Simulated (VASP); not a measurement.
# Si2B2Cl (a cell with a defect) in VASP: a series of runs, part 2 of 3

VASP 6.6.1.

### 3 Single point, PBE

File INCAR:

```
  ALGO = Normal
  EDIFF = 1E-6
  ENCUT = 520
  GGA = PE
  ISIF = 2
  ISMEAR = 0
  LASPH = T
  LCHARG = F
  LREAL = F
  LWAVE = F
  NBANDS = 18
  NELM = 100
  PREC = Accurate
  SIGMA = 0.1
```

File KPOINTS:

```
k-points
0
Gamma
  4 4 3
```

File POSCAR:

```
Si2B2Cl
1.0
   -2.7089680000     -0.1000930000      2.8614160000
    2.6621470000      0.1641010000      2.8145950000
    0.2641940000      5.4162570000      0.0640080000
Si B Cl
2 2 1
Direct
    0.8416426851      0.8407408187      0.0833684835
    0.6694253428      0.5309353205      0.3859473016
    0.4830782735      1.0749135868      0.4767012273
    0.4661267756      0.7598888013      0.9038427304
    0.2533197084      0.3829947408      0.8131928949
```

Potentials or basis: VASP PAW PBE potentials, release 64 (Si, B, Cl).

Launch:

```sh
$ cat potpaw_PBE.64/Si/POTCAR potpaw_PBE.64/B/POTCAR potpaw_PBE.64/Cl/POTCAR > POTCAR
$ mpirun -np 1 vasp_std > vasp.out
```

OUTCAR:

```text
EDIFF = 1E-6
   ENCUT = 520
   GGA = PE
   ISIF = 2
   ISMEAR = 0
   LASPH = T
   LREAL = F
   NELM = 100
   PREC = Accurate

 ion  position               nearest neighbor table
   1  0.842  0.841  0.083-   4 1.79   2 2.11   5 2.88
   2  0.669  0.531  0.386-   3 1.98   1 2.11   3 2.30
   3  0.483  0.075  0.477-   2 1.98   2 2.30
   4  0.466  0.760  0.904-   1 1.79   5 1.81
   5  0.253  0.383  0.813-   4 1.81   1 2.88

  LATTYP: Found a triclinic cell.
 ALAT       =     3.8776153499
 B/A-ratio  =     1.4639319477
 C/A-ratio  =     2.0635189508
 COS(alpha) =     0.0043437209
 COS(beta)  =     0.5151201206
 COS(gamma) =     0.7206008658

  Lattice vectors:

 A1 = (  -2.6621470000,  -0.1641010000,  -2.8145950000)
 A2 = (   0.0468210000,  -0.0640080000,  -5.6760110000)
 A3 = (  -5.6353090000,  -5.6804510000,  -0.0171870000)

Analysis of symmetry for initial positions (statically):
=====================================================================
 Subroutine PRICEL returns:
 Original cell was already a primitive cell.

 Routine SETGRP: Setting up the symmetry group for a
 triclinic supercell.

 Subroutine GETGRP returns: Found  1 space group operations
 (whereof  1 operations were pure point group operations)
 out of a pool of  2 trial point group operations.

The static configuration has the point symmetry C_1 .

Analysis of symmetry for dynamics (positions and initial velocities):
=====================================================================
 Subroutine PRICEL returns:
 Original cell was already a primitive cell.

 Routine SETGRP: Setting up the symmetry group for a
 triclinic supercell.

 Subroutine GETGRP returns: Found  1 space group operations
 (whereof  1 operations were pure point group operations)
[... 127 lines left out ...]
     AMIX     =   0.40;   BMIX     =  1.00
     AMIX_MAG =   1.60;   BMIX_MAG =  1.00
  volume/ion in A,a.u.               =      16.47       111.14
  Fermi-wavevector in a.u.,A,eV,Ry     =   1.038169  1.961854 14.664277  1.077794
  Thomas-Fermi vector in A             =   2.172640
   LORBIT       =      0    0 simple, 1 ext, 2 COOP (PROOUT), +10 PAW based schemes
   GGA     = PE    functional components
   LHFCALC =     F    Hartree Fock is set to
   AEXX    =    0.0000 exact exchange contribution
   IVDW    =     0    specifies the selected vdW correction
   LEPSILON=     F    determine dielectric tensor
   LRPA    =     F    only Hartree local field effects (RPA)
 non-spin polarized calculation
 Gauss-broadening in eV      SIGMA  =   0.10
  energy-cutoff  :      520.00
  volume of cell :       82.35
 maximum number of plane-waves:      2229
 NGX is ok and might be reduce to    30
   NGX = 15   NGY = 15   NGZ = 21

 number of electron      21.0000001 magnetization

 Free energy of the ion-electron system (eV)
  ---------------------------------------------------
  ext. energy  EPLUGINS =         0.00000000
  ---------------------------------------------------
  free energy    TOTEN  =       -19.50230033 eV

  energy without entropy =      -19.48906646  energy(sigma->0) =      -19.49568340

 E-fermi :   4.7652     XC(G=0):  -9.6754

 val. band max:        4.7375104305   @ k =   0.2500   0.0000   0.0000
 cond. band min:       4.8423905222   @ k =  -0.0000   0.2500   0.0000
 fundamental gap:      0.1048800917
 Fermi energy:         4.7652473732

 k-point     1 :       0.0000    0.0000    0.0000
  band No.  band energies     occupation
      1     -13.0203      2.00000
      2      -5.9166      2.00000
      3      -3.8022      2.00000
      4      -2.2247      2.00000
      5      -1.1214      2.00000
      6       0.1814      2.00000
[... 481 lines left out ...]
      5      -0.9835      2.00000
      6      -0.1358      2.00000
[... 10 lines left out ...]
     17      10.0533      0.00000
     18      10.5043      0.00000

 [... further k-points ...]

------------------------ aborting loop because EDIFF is reached ----------------------------------------

  FORCE on cell =-STRESS in cart. coord.  units (eV):
  Direction    XX          YY          ZZ          XY          YZ          ZX
  --------------------------------------------------------------------------------------
  -------------------------------------------------------------------------------------
  Total       -0.9775739      3.6494856      4.7090514     -2.7710944     -0.6380867     -2.0797107
  in kB      -19.0204149     71.0071439     91.6228557    -53.9165029    -12.4150959    -40.4644196
  external PRESSURE =      47.8698616 kB  Pullay stress =       0.0000000 kB

 VOLUME and BASIS-vectors are now :
 -----------------------------------------------------------------------------
  energy-cutoff  :      520.00
  volume of cell :       82.35
      direct lattice vectors                 reciprocal lattice vectors
    -2.708968000 -0.100093000  2.861416000    -0.185001668  0.006960914  0.174575504
     2.662147000  0.164101000  2.814595000     0.188286667 -0.011286153  0.177860503
     0.264194000  5.416257000  0.064008000    -0.009123534  0.185099933 -0.002162619

 POSITION                                       TOTAL-FORCE (eV/Angst)
 -----------------------------------------------------------------------------------
     -0.01978      0.50527      4.77997        -1.246034      0.475997      4.480950
     -0.29806      2.11051      3.43458         0.719433      1.546042     -1.149188
     -0.98327      2.54588      1.62365        -1.821117     -0.285843     -0.365789
      0.99900      4.97349      3.53041         1.451294     -2.082863     -3.322747
      0.54819      4.44196      1.85488         0.896424      0.346667      0.356774
 -----------------------------------------------------------------------------------
    total drift:                                0.000078     -0.000234      0.000329

  FREE ENERGIE OF THE ION-ELECTRON SYSTEM (eV)
  ---------------------------------------------------
  free  energy   TOTEN  =       -19.5023003348 eV

  energy  without entropy=      -19.4890664600  energy(sigma->0) =      -19.49568340
```

It took 17 s on 1 thread of Intel Xeon 6975P-C (Granite Rapids), shared host; peak memory 0.19 GiB.

What came out:

| Item | Value |
| --- | --- |
| Free energy | -19.5023 eV |
| Pressure | 4.8 GPa |
| Largest force | 4.675 eV/Å |
| Band gap on the k mesh | none (metal or under the smearing width) |

Forces on the atoms (eV/Å):
```
Si  -1.246  0.476  4.481
Si   0.719  1.546 -1.149
B   -1.821 -0.286 -0.366
B    1.451 -2.083 -3.323
Cl   0.896  0.347  0.357
```

Stress tensor (GPa, compression positive):
```
-1.90 -5.39 -4.05
-5.39  7.10 -1.24
-4.05 -1.24  9.16
```

Caveat: the k mesh is coarse (spacing up to 0.41 Å⁻¹), so the values aren't converged; an odd number of electrons without spin polarisation forces a metal; a magnetic or distorted state may lie lower.

### 4 Single point, PBE

File INCAR:

```
  PREC = Accurate
  ENCUT = 520
  EDIFF = 1E-6
  ISMEAR = 0
  SIGMA = 0.1
  LREAL = False
  LASPH = True
  NELM = 100
  ALGO = Normal
  ISIF = 2
  LWAVE = False
  LCHARG = False
  GGA = PE
  NBANDS = 18
```

File KPOINTS:

```
Automatic mesh
0
Gamma
  4 4 3
```

File POSCAR:

```
Si2B2Cl
1.0
   -2.7089680000     -0.1000930000      2.8614160000
    2.6621470000      0.1641010000      2.8145950000
    0.2641940000      5.4162570000      0.0640080000
Si B Cl
2 2 1
Direct
    0.8955208336      0.8361994397      0.0426446165
    0.7029976226      0.4807795349      0.4384401882
    0.2485328722      0.9566530973      0.4480852129
    0.2974085027      0.9700869567      0.7769443491
    0.3070074773      0.3982929933      0.8512908492
```

Potentials or basis: VASP PAW PBE potentials, release 64 (Si, B, Cl).

Launch:

```sh
$ cat potpaw_PBE.64/Si/POTCAR potpaw_PBE.64/B/POTCAR potpaw_PBE.64/Cl/POTCAR > POTCAR
$ mpirun -np 1 vasp_std > vasp.out
```

OUTCAR:

```text
PREC = Accurate
   ENCUT = 520
   EDIFF = 1E-6
   ISMEAR = 0
   LREAL = False
   LASPH = True
   NELM = 100
   ISIF = 2
   GGA = PE

 ion  position               nearest neighbor table
   1  0.896  0.836  0.043-   4 2.25   5 2.60   2 2.62   3 2.63
   2  0.703  0.481  0.438-   3 2.51   1 2.62   5 2.80
   3  0.249  0.957  0.448-   4 1.79   2 2.51   1 2.63
   4  0.297  0.970  0.777-   5 1.74   3 1.79   5 2.22   1 2.25
   5  0.307  0.398  0.851-   4 1.74   4 2.22   1 2.60   2 2.80

  LATTYP: Found a triclinic cell.
 ALAT       =     3.8776153499
 B/A-ratio  =     1.4639319477
 C/A-ratio  =     2.0635189508
 COS(alpha) =     0.0043437209
 COS(beta)  =     0.5151201206
 COS(gamma) =     0.7206008658

  Lattice vectors:

 A1 = (  -2.6621470000,  -0.1641010000,  -2.8145950000)
 A2 = (   0.0468210000,  -0.0640080000,  -5.6760110000)
 A3 = (  -5.6353090000,  -5.6804510000,  -0.0171870000)

Analysis of symmetry for initial positions (statically):
=====================================================================
 Subroutine PRICEL returns:
 Original cell was already a primitive cell.

 Routine SETGRP: Setting up the symmetry group for a
 triclinic supercell.

 Subroutine GETGRP returns: Found  1 space group operations
 (whereof  1 operations were pure point group operations)
 out of a pool of  2 trial point group operations.

The static configuration has the point symmetry C_1 .

Analysis of symmetry for dynamics (positions and initial velocities):
=====================================================================
 Subroutine PRICEL returns:
 Original cell was already a primitive cell.

 Routine SETGRP: Setting up the symmetry group for a
 triclinic supercell.

 Subroutine GETGRP returns: Found  1 space group operations
 (whereof  1 operations were pure point group operations)
 out of a pool of  2 trial point group operations.

The dynamic configuration has the point symmetry C_1 .

 Subroutine INISYM returns: Found  1 space group operations
 (whereof  1 operations are pure point group operations),
 and found     1 'primitive' translations

----------------------------------------------------------------------------------------

                                     Primitive cell

  volume of cell :      82.3456

  direct lattice vectors                    reciprocal lattice vectors
    -2.708968000 -0.100093000  2.861416000    -0.185001668  0.006960914  0.174575504
     2.662147000  0.164101000  2.814595000     0.188286667 -0.011286153  0.177860503
     0.264194000  5.416257000  0.064008000    -0.009123534  0.185099933 -0.002162619

  length of vectors
     3.941602182  3.877615350  5.423074348     0.254461545  0.259255867  0.185337263

  position of ions in fractional coordinates (direct lattice)
     0.895520834  0.836199440  0.042644616
     0.702997623  0.480779535  0.438440188
     0.248532872  0.956653097  0.448085213
     0.297408503  0.970086957  0.776944349
     0.307007477  0.398292993  0.851290849

  ion indices of the primitive-cell ions
   primitive index   ion index
[... 29 lines left out ...]

 Found     26 irreducible k-points:

 Following reciprocal coordinates:
            Coordinates               Weight
  0.000000  0.000000  0.000000      1.000000
  0.250000  0.000000  0.000000      2.000000
  0.500000  0.000000  0.000000      1.000000
 -0.000000  0.250000  0.000000      2.000000
  0.250000  0.250000  0.000000      2.000000
  0.500000  0.250000  0.000000      2.000000
[... 16 lines left out ...]
  0.000000 -0.250000  0.333333      2.000000
  0.250000 -0.250000  0.333333      2.000000
 [... further k-points ...]
   k-points           NKPTS =     26   k-points in BZ     NKDIM =     26   number of bands    NBANDS=     18
   number of dos      NEDOS =    301   number of ions     NIONS =      5
   total plane-waves  NPLWV =  36000
   dimension x,y,z NGX =    30 NGY =   30 NGZ =   40
   dimension x,y,z NGXF=    60 NGYF=   60 NGZF=   80
   ions per type =               2   2   1
   NGX,Y,Z   is equivalent  to a cutoff of  12.65, 12.86, 12.26 a.u.
   NGXF,Y,Z  is equivalent  to a cutoff of  25.31, 25.72, 24.52 a.u.
 SYSTEM =  unknown system
   PREC   = accura    normal or accurate (medium, high low for compatibility)
   ISTART =      0    job   : 0-new  1-cont  2-samecut
   ICHARG =      2    charge: 1-file 2-atom 10-const
   ISPIN  =      1    spin polarized calculation?
   LNONCOLLINEAR =      F non collinear calculations
   LSORBIT =      F    spin-orbit coupling
   LASPH  =      T    aspherical Exc in radial PAW
   ENCUT  =  520.0 eV  38.22 Ry    6.18 a.u.   7.33  7.21 10.08*2*pi/ulx,y,z
   NELM   =    100;   NELMIN=  2; NELMDL= -5     # of ELM steps
   EDIFF  = 0.1E-05   stopping-criterion for ELM
   LREAL  =      F    real-space projection
   EDIFFG = 0.1E-04   stopping-criterion for IOM
   NSW    =      0    number of steps for IOM
   IBRION =     -1    ionic relax: 0-MD 1-quasi-New 2-CG
   NFREE  =      0    steps in history (QN), initial steepest desc. (CG)
   ISIF   =      2    stress and relaxation
   ISYM   =      2    0-nonsym 1-usesym 2-fastsym
   POTIM  = 0.5000    time-step for ionic-motion
   TEBEG  =    0.0;   TEEND  =   0.0 temperature during run
   PSTRESS=    0.0 pullay stress
   NELECT =      21.0000    total number of electrons
   NUPDOWN=      -1.0000    fix difference up-down
   EMIN   =  10.00;   EMAX   =-10.00  energy-range for DOS
   EFERMI =   0.00;   METHOD = LEGACY
   ISMEAR =     0;   SIGMA  =   0.10  broadening in eV -4-tet -1-fermi 0-gaus
   EFERMI_NEDOS =   21; number of points for ismear=-14 and -15
   IALGO  =     38    algorithm
   IMIX   =      4    mixing-type and parameters
     AMIX     =   0.40;   BMIX     =  1.00
     AMIX_MAG =   1.60;   BMIX_MAG =  1.00
  volume/ion in A,a.u.               =      16.47       111.14
  Fermi-wavevector in a.u.,A,eV,Ry     =   1.038169  1.961854 14.664277  1.077794
  Thomas-Fermi vector in A             =   2.172640
   LORBIT       =      0    0 simple, 1 ext, 2 COOP (PROOUT), +10 PAW based schemes
   GGA     = PE    functional components
   LHFCALC =     F    Hartree Fock is set to
   AEXX    =    0.0000 exact exchange contribution
   IVDW    =     0    specifies the selected vdW correction
   LEPSILON=     F    determine dielectric tensor
   LRPA    =     F    only Hartree local field effects (RPA)
 non-spin polarized calculation
 Gauss-broadening in eV      SIGMA  =   0.10
  energy-cutoff  :      520.00
  volume of cell :       82.35
 maximum number of plane-waves:      2229
 NGX is ok and might be reduce to    30
   NGX = 15   NGY = 15   NGZ = 21

 number of electron      21.0000002 magnetization

 Free energy of the ion-electron system (eV)
  ---------------------------------------------------
  ext. energy  EPLUGINS =         0.00000000
  ---------------------------------------------------
  free energy    TOTEN  =       -19.57396986 eV

  energy without entropy =      -19.55971147  energy(sigma->0) =      -19.56684067

 E-fermi :   4.9863     XC(G=0):  -9.8373

 val. band max:        4.9775882115   @ k =  -0.0000   0.2500   0.3333
 cond. band min:       5.0741090343   @ k =   0.5000   0.5000   0.3333
 fundamental gap:      0.0965208228
 Fermi energy:         4.9863144421

 k-point     1 :       0.0000    0.0000    0.0000
  band No.  band energies     occupation
      1     -13.2306      2.00000
      2      -4.5400      2.00000
      3      -3.6141      2.00000
      4      -2.7450      2.00000
      5      -1.1436      2.00000
      6      -0.1469      2.00000
[... 481 lines left out ...]
      5      -0.6576      2.00000
      6       0.2763      2.00000
[... 10 lines left out ...]
     17      10.4538      0.00000
     18      10.9909      0.00000

 [... further k-points ...]

------------------------ aborting loop because EDIFF is reached ----------------------------------------

  FORCE on cell =-STRESS in cart. coord.  units (eV):
  Direction    XX          YY          ZZ          XY          YZ          ZX
  --------------------------------------------------------------------------------------
  -------------------------------------------------------------------------------------
  Total       -1.4121193     -5.4856368     -0.4866855      0.2641195     -0.8257084      5.6669081
  in kB      -27.4752587   -106.7326865     -9.4693199      5.1389079    -16.0656046    110.2596382
  external PRESSURE =     -47.8924217 kB  Pullay stress =       0.0000000 kB

 VOLUME and BASIS-vectors are now :
 -----------------------------------------------------------------------------
  energy-cutoff  :      520.00
  volume of cell :       82.35
      direct lattice vectors                 reciprocal lattice vectors
    -2.708968000 -0.100093000  2.861416000    -0.185001668  0.006960914  0.174575504
     2.662147000  0.164101000  2.814595000     0.188286667 -0.011286153  0.177860503
     0.264194000  5.416257000  0.064008000    -0.009123534  0.185099933 -0.002162619

 POSITION                                       TOTAL-FORCE (eV/Angst)
 -----------------------------------------------------------------------------------
     -0.18858      0.27856      4.91875        -0.268500      1.139832      0.317715
     -0.50866      2.38324      3.39283         0.189246     -1.625044      0.239256
      1.99187      2.55906      3.43243        -0.292706      0.383560     -0.114582
      1.98211      4.33755      3.63114         0.020773     -1.506091     -1.481052
      0.45355      4.64544      2.05400         0.351186      1.607743      1.038663
 -----------------------------------------------------------------------------------
    total drift:                               -0.000169      0.000080     -0.000331

  FREE ENERGIE OF THE ION-ELECTRON SYSTEM (eV)
  ---------------------------------------------------
  free  energy   TOTEN  =       -19.5739698631 eV

  energy  without entropy=      -19.5597114706  energy(sigma->0) =      -19.56684067
```

Run time: 17 s. Hardware: 1 thread of Intel Xeon 6975P-C (Granite Rapids), shared host; peak memory 0.18 GiB.

What came out:

```yaml
Free_energy: -19.5740 eV
Pressure: -4.8 GPa
Largest_force: 2.112 eV/Å
Band_gap_on_the_k_mesh: none (metal or under the smearing width)
```

Forces on the atoms (eV/Å):
```
Si  -0.269  1.140  0.318
Si   0.189 -1.625  0.239
B   -0.293  0.384 -0.115
B    0.021 -1.506 -1.481
Cl   0.351  1.608  1.039
```

Caveat: the k mesh is coarse (spacing up to 0.41 Å⁻¹), so the values aren't converged; an odd number of electrons without spin polarisation forces a metal; a magnetic or distorted state may lie lower.

(Continued in part 3 of 3.)
